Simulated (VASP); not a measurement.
All values below come from AM05 GGA, VASP's PBE PAW potentials (set 64) (plane waves; VASP).

VASP input:

File POSCAR:
```
TaC
1
    0.0000000000     2.2300000000     2.2300000000
    2.2300000000     0.0000000000     2.2300000000
    2.2300000000     2.2300000000     0.0000000000
Ta C
1 1
Direct
  0.0000000000   0.0000000000   0.0000000000
  0.5000000000   0.5000000000   0.5000000000
```

KPOINTS:
```
kpoints
0
gamma
 13 13 13
0 0 0
```

INCAR:
```
# general
SYSTEM   =  TaC
PREC     =  Accurate
ENCUT    =  520   # plane-wave cut-off (eV)
LREAL    =  .FALSE.   # projection in real space or not
LASPH    =  .TRUE.   # aspherical one-centre terms

# electronic loop
EDIFF    =  1E-6   # SCF stop (eV)
NELM     =  100   # most electronic steps
ALGO     =  Normal   # blocked Davidson
LMAXMIX  =  6   # l cut-off of mixed one-centre charges

# smearing
ISMEAR   =  1   # Methfessel-Paxton
SIGMA    =  0.1   # width (eV)

# functional
GGA      =  AM   # AM05

# ions
IBRION   =  2
NSW      =  60   # most ionic steps
ISIF     =  3   # ions, shape and volume
EDIFFG   =  -0.01   # ionic stop

# output
LWAVE    =  .FALSE.
LCHARG   =  .FALSE.
```

POTCAR, in this order: Ta_pv C (PBE.64 set). Program: vasp_std.

The resulting files:

**OSZICAR**
```
       N       E                     dE             d eps       ncg     rms          rms(c)
DAV:   1     0.776801544387E+02    0.77680E+02   -0.83017E+03  1848   0.133E+03
DAV:   2    -0.231475025048E+02   -0.10083E+03   -0.96744E+02  2090   0.322E+02
DAV:   3    -0.261897499298E+02   -0.30422E+01   -0.29721E+01  2352   0.501E+01
DAV:   4    -0.262333214731E+02   -0.43572E-01   -0.43201E-01  2142   0.561E+00
DAV:   5    -0.262341664151E+02   -0.84494E-03   -0.83452E-03  2369   0.561E-01    0.251E+01
DAV:   6    -0.231934294315E+02    0.30407E+01   -0.14020E+01  2032   0.301E+01    0.988E+00
DAV:   7    -0.231270730398E+02    0.66356E-01   -0.29429E-01  2046   0.495E+00    0.583E+00
DAV:   8    -0.230972867370E+02    0.29786E-01   -0.70514E-02  1983   0.244E+00    0.345E-01
DAV:   9    -0.230961513717E+02    0.11354E-02   -0.92764E-03  2061   0.638E-01    0.175E-01
DAV:  10    -0.230959078459E+02    0.24353E-03   -0.13955E-03  2068   0.358E-01    0.267E-02
DAV:  11    -0.230958995392E+02    0.83067E-05   -0.45017E-05  2167   0.755E-02    0.170E-02
DAV:  12    -0.230958987435E+02    0.79565E-06   -0.45159E-06  2092   0.221E-02
   1 F= -.23095899E+02 E0= -.23095763E+02  d E =-.230959E+02
       N       E                     dE             d eps       ncg     rms          rms(c)
DAV:   1    -0.232551276462E+02   -0.15923E+00   -0.66722E+00  1860   0.369E+01    0.533E+00
DAV:   2    -0.231046519459E+02    0.15048E+00   -0.21782E-01  1878   0.635E+00    0.198E+00
DAV:   3    -0.230642683940E+02    0.40384E-01   -0.82766E-02  1959   0.352E+00    0.274E-01
DAV:   4    -0.230631322452E+02    0.11361E-02   -0.39069E-03  2215   0.749E-01    0.253E-01
DAV:   5    -0.230632459253E+02   -0.11368E-03   -0.39345E-04  2166   0.205E-01    0.260E-02
DAV:   6    -0.230632478149E+02   -0.18897E-05   -0.11227E-05  2117   0.383E-02    0.126E-02
DAV:   7    -0.230632474986E+02    0.31631E-06   -0.26207E-07  1074   0.659E-03
   2 F= -.23063247E+02 E0= -.23063117E+02  d E =0.326512E-01
       N       E                     dE             d eps       ncg     rms          rms(c)
DAV:   1    -0.231994194438E+02   -0.13617E+00   -0.34631E+00  1860   0.275E+01    0.374E+00
DAV:   2    -0.231225649068E+02    0.76855E-01   -0.11706E-01  1878   0.447E+00    0.138E+00
DAV:   3    -0.231033644618E+02    0.19200E-01   -0.38173E-02  1974   0.221E+00    0.204E-01
DAV:   4    -0.231024790665E+02    0.88540E-03   -0.28129E-03  2208   0.655E-01    0.167E-01
DAV:   5    -0.231025388233E+02   -0.59757E-04   -0.20934E-04  2174   0.147E-01    0.196E-02
DAV:   6    -0.231025384570E+02    0.36623E-06   -0.84500E-06  2069   0.305E-02
   3 F= -.23102538E+02 E0= -.23102403E+02  d E =-.663971E-02
```

OUTCAR:
```
------------------------ aborting loop because EDIFF is reached ----------------------------------------
  FORCE on cell =-STRESS in cart. coord.  units (eV):
  Direction    XX          YY          ZZ          XY          YZ          ZX
  --------------------------------------------------------------------------------------
  Total       -0.0103848     -0.0103848     -0.0103848      0.0000000      0.0000000      0.0000000
  in kB       -0.7627325     -0.7627325     -0.7627325      0.0000000      0.0000000      0.0000000
  external PRESSURE =      -0.7627325 kB  Pullay stress =       0.0000000 kB
  volume of cell :       21.81
      direct lattice vectors                 reciprocal lattice vectors
     0.000000000  2.217695376  2.217695376    -0.225459279  0.225459279  0.225459279
     2.217695376  0.000000000  2.217695376     0.225459279 -0.225459279  0.225459279
     2.217695376  2.217695376 -0.000000000     0.225459279  0.225459279 -0.225459279
  FREE ENERGIE OF THE ION-ELECTRON SYSTEM (eV)
  ---------------------------------------------------
  free  energy   TOTEN  =       -23.1025384570 eV

  energy  without entropy=      -23.1021308208  energy(sigma->0) =      -23.10240258

 reached required accuracy - stopping structural energy minimisation
```
(Selected blocks of OUTCAR.)

**CONTCAR**
```
TaC
   1.00000000000000
     0.0000000000000000    2.2176953757764402    2.2176953757764402
     2.2176953757764402    0.0000000000000000    2.2176953757764402
     2.2176953757764402    2.2176953757764402   -0.0000000000000000
  Ta              C
     1     1
Direct
     0.0000000000000000    0.0000000000000000    0.0000000000000000
     0.5000000000000000    0.5000000000000000    0.5000000000000000
```

The compound is TaC in the rock salt structure. This run relaxes it. Symmetry was kept, so distortions that lower it aren't found. The electron count is odd and the run is not spin-polarised, which forces a metal.
